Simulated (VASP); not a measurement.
Data:

```
CELL_PARAMETERS angstrom
      1.61896    -2.80413     0.00000
      1.61896     2.80413     0.00000
      0.00000     0.00000     5.22377
ATOMIC_POSITIONS crystal
  Zn 0.66667 0.33333 0.50153
  Zn 0.33333 0.66667 0.00153
  O  0.66667 0.33333 0.88047
  O  0.33333 0.66667 0.38047
```

The numbers are results of PBEsol GGA, VASP's PBE PAW potentials (set 64) (plane waves; VASP), not measurements. Run with 600 eV cut-off, 12×12×6 Γ-centred mesh, Gaussian smearing of 0.050 eV, potentials Zn O.

Each row applies one change to this cell, which was relaxed at other settings and keeps the small stress of the first row; at a fixed cut-off the stress holds a Pulay part, so it need not integrate to ΔE exactly. Stress is in GPa, positive when the cell is compressed; gaps are those on the k-mesh, and 0.00 means metallic.

```json
[
 {"change": "none", "ΔE (meV/atom)": "0.0", "σxx": "-0.19", "σyy": "-0.19", "σzz": "-0.04", "largest shear component, with its sign (GPa)": "0.00", "gap (eV)": "0.68"},
 {"change": "shear strain γ_xy = +0.5 % with the ions relaxed", "ΔE (meV/atom)": "0.0", "σxx": "-0.19", "σyy": "-0.19", "σzz": "-0.09", "largest shear component, with its sign (GPa)": "-0.20", "gap (eV)": "0.68"},
 {"change": "shear strain γ_xy = -0.5 % with the ions relaxed", "ΔE (meV/atom)": "0.0", "σxx": "-0.19", "σyy": "-0.19", "σzz": "-0.09", "largest shear component, with its sign (GPa)": "0.20", "gap (eV)": "0.68"},
 {"change": "shear strain γ_xy = +1.0 % with the ions relaxed", "ΔE (meV/atom)": "0.2", "σxx": "-0.21", "σyy": "-0.19", "σzz": "-0.09", "largest shear component, with its sign (GPa)": "-0.40", "gap (eV)": "0.67"}
]
```

Failed runs are left out, and for metals the shear rows, which the mesh's noise covers.

The compound is ZnO in the wurtzite structure. The ions were held fixed in the first row and relaxed in the others; the step in σzz from -0.04 to -0.09 GPa does not grow with the strain, so it is an offset between the runs rather than a response to the shear.
